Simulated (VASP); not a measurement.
```
Na3SbSe4
1.0
   -3.74546     3.74546     3.74546
    3.74546    -3.74546     3.74546
    3.74546     3.74546    -3.74546
Na Sb Se
3 1 4
Direct
  0.50000   0.00000   0.50000
  0.00000   0.50000   0.50000
  0.50000   0.50000   0.00000
  0.00000   0.00000   0.00000
  0.00000   0.00000   0.38418
  0.00000   0.38418   0.00000
  0.61582   0.61582   0.61582
  0.38418   0.00000   0.00000
```

All values below come from PBEsol GGA, VASP's PBE PAW potentials (set 64) (plane waves; VASP). Numerical set-up: 300 eV cut-off, 4×4×4 Γ-centred mesh, Gaussian smearing of 0.010 eV, potentials Na_pv Sb Se.

At this cut-off the stress carries a Pulay error, which pulls relaxed volumes low. Energy and stress use the plane-wave basis of the starting cell.

### Question
The ions, cell shape and volume are relaxed. What does this cell relax into?

### Answer

```
Na3SbSe4
1.0
   -3.70589     3.70589     3.70589
    3.70589    -3.70589     3.70589
    3.70589     3.70589    -3.70589
Na Sb Se
3 1 4
Direct
  0.50000   0.00000   0.50000
  0.00000   0.50000   0.50000
  0.50000   0.50000   0.00000
  0.00000   0.00000   0.00000
  0.00000   0.00000   0.39024
  0.00000   0.39024   0.00000
  0.60976   0.60976   0.60976
  0.39024   0.00000   0.00000
```
Space group I-43m (217), at a tolerance of 0.03 Å.

### Question
How do energy and volume change from the first to the last step?

### Answer
The energy (σ→0) changes by -2.4 meV/atom and the volume by -3.1 %, in 7 ionic steps.

The structure comes from a computed database's Na3SbSe4 entry (I-43m); how it stands against other phases isn't given here. This run relaxes it. Symmetry was kept, so distortions that lower it aren't found. The run is one of a series of settings (EDIFFG = -0.01, IBRION = 2, ISIF = 3, NSW = 50 against the base run), some of them coarse on purpose.
